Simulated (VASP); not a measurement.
A cell of WSi$_{2}$ (MoSi2 type) near equilibrium:

```yaml
crystal:
  lattice:
    - [-1.61452, 1.61452, 3.93445]
    - [1.61452, -1.61452, 3.93445]
    - [1.61452, 1.61452, -3.93445]
  atoms:
    - { symbol: Si, position: [0.66559, 0.66559, 0.00000] }
    - { symbol: Si, position: [0.33441, 0.33441, 0.00000] }
    - { symbol: W, position: [0.00000, 0.00000, 0.00000] }
```

These are PBE GGA, VASP's PBE PAW potentials (set 64) (plane waves; VASP) values and carry that method's errors.

| run | ΔE (meV/atom) | σxx | σyy | σzz | largest shear component, with its sign (GPa) | largest force (eV/Å) |
|---|---|---|---|---|---|---|
| as it is | 0.0 | 0.01 | 0.01 | 0.06 | 0.00 | 0.001 |
| after one change | 16.8 | 1.14 | 0.60 | 0.58 | 0.00 | 1.012 |
Stress is in GPa, positive when the cell is compressed.

Task: Name the change that produced these shifts.
(A) atom 3 (W) moved by 0.100 Å along y
(B) biaxial strain of +3.0 % in the yz plane
(C) biaxial strain of -1.5 % in the xy plane
(D) isotropic strain of +3.0 %

Result: A, atom 3 (W) moved by 0.100 Å along y

The compound is WSi2 in the MoSi2 type structure.
